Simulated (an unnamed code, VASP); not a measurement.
# Cross-check of TiO2 between VASP and the unnamed code, part 2 of 2

Aim: how closely do two programs agree when they are given the same cell, functional and k mesh? The structure shown is the end of the unnamed-code relaxation below.

VASP 6.6.1 and the unnamed code.

So far: The starting structure; the unnamed code: relaxation, PBE; VASP: single point, PBE, pair 1; Side by side.

### 6. VASP: single point, PBE, pair 2

Level of this step: PBE, no spin polarisation; plane waves and PAW (Ti_sv, O) (VASP).

The same cell, functional, mesh and smearing now go to VASP, with its own data sets.

INCAR reads:

```
SYSTEM = TiO2
PREC = Accurate
ENCUT = 520
EDIFF = 1E-06
NELM = 120
ISMEAR = 0
SIGMA = 0.02
LREAL = .FALSE.
ALGO = Normal
GGA = PE
NBANDS = 18
LASPH = .TRUE.
LORBIT = 11
LWAVE = .FALSE.
LCHARG = .FALSE.
ISIF = 2
LDIPOL = .TRUE.
IDIPOL = 3
DIPOL = 0.5 0.5 0.348
LVHAR = .TRUE.
GGA_COMPAT = .FALSE.
EFERMI = MIDGAP
NELMDL = -8
KPAR = 2
```

POSCAR reads:

```
TiO2
1.0
    2.9392833689      0.0000000000      0.0000000000
   -1.4696416844      2.4955824180      0.0000000000
    0.0000000000      0.0000000000     28.7000000000
Ti O
1 2
Direct
    0.3335720054      0.6671440108      0.3484320557
    0.6665473306      0.3330946612      0.3875579793
    0.6665473306      0.3330946612      0.3093061321
```

KPOINTS reads:

```
Automatic mesh
0
Gamma
12 12 1
0 0 0
```

The projector-augmented-wave data sets are Ti_sv and O (PBE family, release 64).

Run with:

```sh
$ mpirun -np 2 vasp_std
```

Numbers of over 12 decimals in the logs are rounded to 6 here.

The program printed:

```text
[... set-up lines as in an earlier step ...]
 entering main loop
       N       E                     dE             d eps       ncg     rms          rms(c)
DAV:   1     0.225898965662E+03    0.22590E+03   -0.11756E+04  1892   0.107E+03
DAV:   2     0.225306172180E+01   -0.22365E+03   -0.21561E+03  2124   0.294E+02
DAV:   3    -0.321493219558E+02   -0.34402E+02   -0.34252E+02  2374   0.119E+02
DAV:   4    -0.334365644771E+02   -0.12872E+01   -0.12849E+01  2162   0.223E+01
[...]
DAV:  25    -0.251285080178E+02   -0.64990E-05   -0.74435E-07  1308   0.680E-03    0.633E-04
DAV:  26    -0.251285092514E+02   -0.12336E-05   -0.61089E-08  1026   0.140E-03    0.552E-04
DAV:  27    -0.251285101266E+02   -0.87525E-06   -0.45927E-08  1010   0.169E-03
   1 F= -.25128510E+02 E0= -.25128510E+02  d E =0.000000E+00
```

Hardware: 2 MPI ranks of Intel Xeon Platinum 8259CL at 2.50GHz (Skylake/Cascade Lake), shared host.

Parts of OUTCAR (step 6):

```text
  Total       -1.3020318     -0.4934793      0.1017712     -0.0000000      0.0000000      0.0000000
  in kB       -9.9091618     -3.7556427      0.7745333     -0.0000000      0.0000000      0.0000000
  external PRESSURE =      -4.2967571 kB  Pullay stress =       0.0000000 kB

 POSITION                                       TOTAL-FORCE (eV/Angst)
 -----------------------------------------------------------------------------------
      0.00000      1.66491     10.00000        -0.000000     -0.009438      0.000000
      1.46964      0.83127     11.12291         0.000000      0.004719      0.068326
      1.46964      0.83127      8.87709         0.000000      0.004719     -0.068326
 -----------------------------------------------------------------------------------
    total drift:                                0.000000     -0.000064      0.000088

  FREE ENERGIE OF THE ION-ELECTRON SYSTEM (eV)
  ---------------------------------------------------
  free  energy   TOTEN  =       -25.1285101266 eV

  energy  without entropy=      -25.1285101266  energy(sigma->0) =      -25.12851013

[... 1 part as in an earlier step ...]

[... 2 further parts left out ...]
[key lines of the parts left out:]
E-fermi :  -5.9445
```

The run ends at a pressure of -0.43 GPa, with forces up to 0.068 eV/Å.

### 7. Side by side

Compared:

```tsv
quantity	unnamed code	VASP	difference
gap on the k mesh (eV)	1.137	1.115	+0.022
```

Forces (eV/Å; atoms numbered as in POSCAR):

```tsv
atom	unnamed code x, y, z	VASP x, y, z
Ti1	0.000, 0.000, 0.000	0.000, -0.009, 0.000
O2	0.000, 0.000, 0.000	0.000, 0.005, 0.068
O3	0.000, 0.000, 0.000	0.000, 0.005, -0.068
```

The forces differ by 32 meV/Å r.m.s., where the r.m.s. force is 0.000 eV/Å in the unnamed code and 0.032 eV/Å in VASP: the atoms lie near their places of rest in the unnamed code, so a percentage would say little (all taken over all components). A gap on the mesh is an upper bound, since the band edges may lie between its points. Where the cell holds vacuum, a pressure given here is an average over it and none of the material.

### 8. The unnamed code: relaxation, PBE

This run makes the geometry at which the two programs are then compared.

The structure compared here is the end of the unnamed-code relaxation.

input.yaml reads:

```yaml
crystal:
  lattice:
    - [2.8816503617, 0.0, 0.0]
    - [-1.4408251808, 2.5454940664, 0.0]
    - [0.0, 0.0, 28.7]
  atoms:
    - { symbol: Ti, position: [0.3332228789, 0.6664457577, 0.3484320557] }
    - { symbol: O, position: [0.6667218939, 0.3334437878, 0.3876168827] }
    - { symbol: O, position: [0.6667218939, 0.3334437878, 0.3092472287] }
  periodic: [true, true, false]
kpoints:
  mp_grid: { grid: [12, 12, 1] }
hamiltonian:
  xc: pbe
  pseudopotentials: { kind: paw, paw: { folder: soft_1 } }
scf:
  occupations: { method: gaussian, width: 0.02 }
output:
  forces: true
  stress: true
  eigenvalues: true
relax:
  adjacent_minimum: "off"
  f_tol: 0.001
  max_steps: 60
```

Run with:

```sh
$ dft run input.yaml --threads 4 --pin off --max-ram 16384MiB --backend cpu --events-out ev --progress --plain --runs-dir out
```

The program printed:

```text
[...]
Crystal: 3 atoms, lattice volume = 210.521 Å³
Basis set: ecut = 420 eV, 4091 PW (Γ), exchange–correlation on 40×40×384 points (8 copies of the dense FFT grid, shifted against one another)
Bands: 16, of which v1, the nominal top of the filled ones, is band 12 counted from 1 (11 counted from 0)
Symmetry: 4 space group operations
[...]
--- Relaxed structure (5 steps of the walk, 5 accepted, 0 SCFs on fresh bases) ---
  F+E_penalty+E_count = -3636.95311717 eV   max|allowed force component| = 9.597e-5 eV/Å
  cell:  # Å, volume = 210.5209 Å³
    - [2.8816503617, -2.830157211538598e-11, 0.0]
    - [-1.440825180825, 2.545494, 0.0]
    - [0.0, 0.0, 28.7]
  atoms:
    - { symbol: Ti, position: [0.332945, 0.665890, 0.348432] }
    - { symbol: O, position: [0.666861, 0.333722, 0.387558] }
    - { symbol: O, position: [0.666861, 0.333722, 0.309306] }
[key lines of the parts left out:]
SCF converged after 3 iterations
Free energy (F): -3636.953117 eV
Fermi energy:    -7.889691 eV
P = ½ c Tr σ = -2.3466 N/m
```

Run time: 37 s. Hardware: 4 threads of Arm Neoverse N1, shared host; peak memory 0.53 GiB.

### 9. VASP: single point, PBE, pair 3

The same cell, functional, mesh and smearing now go to VASP, with its own data sets.

INCAR is that of step 6.

POSCAR reads:

```
TiO2
1.0
    2.8816503617      0.0000000000      0.0000000000
   -1.4408251808      2.5454940664      0.0000000000
    0.0000000000      0.0000000000     28.7000000000
Ti O
1 2
Direct
    0.3329449810      0.6658899620      0.3484320557
    0.6668608428      0.3337216857      0.3875582733
    0.6668608428      0.3337216857      0.3093058381
```

KPOINTS is that of step 6.

Run with:

```sh
$ mpirun -np 2 vasp_std
```

The program printed:

```text
[... set-up lines as in an earlier step ...]
 entering main loop
       N       E                     dE             d eps       ncg     rms          rms(c)
DAV:   1     0.226440598813E+03    0.22644E+03   -0.11824E+04  1892   0.107E+03
DAV:   2     0.217141797435E+01   -0.22427E+03   -0.21618E+03  2176   0.291E+02
DAV:   3    -0.321279016460E+02   -0.34299E+02   -0.34170E+02  2376   0.119E+02
DAV:   4    -0.334382489617E+02   -0.13103E+01   -0.13082E+01  2228   0.224E+01
[...]
DAV:  25    -0.251283657206E+02   -0.73078E-05   -0.87736E-07  1334   0.794E-03    0.743E-04
DAV:  26    -0.251283674120E+02   -0.16915E-05   -0.87055E-08  1030   0.155E-03    0.434E-04
DAV:  27    -0.251283683247E+02   -0.91267E-06   -0.55779E-08  1042   0.181E-03
   1 F= -.25128368E+02 E0= -.25128368E+02  d E =0.000000E+00
```

Parts of OUTCAR (step 9):

```text
  Total       -0.4711203     -1.3211744      0.1016808     -0.0000000      0.0000000      0.0000000
  in kB       -3.5854786    -10.0548471      0.7738454     -0.0000000      0.0000000      0.0000000
  external PRESSURE =      -4.2888268 kB  Pullay stress =       0.0000000 kB

 POSITION                                       TOTAL-FORCE (eV/Angst)
 -----------------------------------------------------------------------------------
      0.00000      1.69502     10.00000         0.000000      0.009600      0.000000
      1.44083      0.84949     11.12292        -0.000000     -0.004800      0.068389
      1.44083      0.84949      8.87708        -0.000000     -0.004800     -0.068389
 -----------------------------------------------------------------------------------
    total drift:                                0.000001      0.000058      0.000090

  FREE ENERGIE OF THE ION-ELECTRON SYSTEM (eV)
  ---------------------------------------------------
  free  energy   TOTEN  =       -25.1283683247 eV

  energy  without entropy=      -25.1283683247  energy(sigma->0) =      -25.12836832

[... 1 part as in an earlier step ...]

[... 2 further parts left out ...]
[key lines of the parts left out:]
E-fermi :  -5.9459
```

The run ends at a pressure of -0.43 GPa, with forces up to 0.069 eV/Å.

### 10. Differences

Both answers:

```tsv
quantity	unnamed code	VASP	difference
gap on the k mesh (eV)	1.123	1.099	+0.024
```

Forces (eV/Å; atoms numbered as in POSCAR):

```tsv
atom	unnamed code x, y, z	VASP x, y, z
Ti1	0.000, 0.000, 0.000	0.000, 0.010, 0.000
O2	0.000, 0.000, 0.000	0.000, -0.005, 0.068
O3	0.000, 0.000, 0.000	0.000, -0.005, -0.068
```

The forces differ by 32 meV/Å r.m.s., where the r.m.s. force is 0.000 eV/Å in the unnamed code and 0.032 eV/Å in VASP: the atoms lie near their places of rest in the unnamed code, so a percentage would say little (all taken over all components). A gap on the mesh is an upper bound, since the band edges may lie between its points. Where the cell holds vacuum, a pressure given here is an average over it and none of the material.

### 11. Outcome

* r.m.s. force difference (single point, PBE, pair 1): 33 meV/Å
* r.m.s. force difference (single point, PBE, pair 2): 32 meV/Å
* r.m.s. force difference (single point, PBE, pair 3): 32 meV/Å

In words: The r.m.s. force difference is 33 meV/Å (single point, PBE, pair 1), beyond the 12 meV/Å picked in this series as the mark of a large difference. What causes the difference of the single point, PBE, pair 1 pair stays open here. What causes the difference of the single point, PBE, pair 2 pair stays open here. What causes the difference of the single point, PBE, pair 3 pair stays open here. 13 further pairs of this series are not shown here. Such differences can come from data sets, numerical settings and the points named under the comparisons, not from the functional's error against experiment.

[Lines on the potential files, build, host, timing and source positions are cut from VASP's logs without a mark.]

[Logs are printed without paths, hosts, clocks, repeated set-up lines and the standing remarks that a program may print on its own settings, such as how far it seeks lower states.]

[Hosts, paths, dates, database ids (printed as entryN), source tags and the programs' standing remarks are cut or masked in the printed files.]

[VASP runs that did not converge can be left out without a line of their own.]
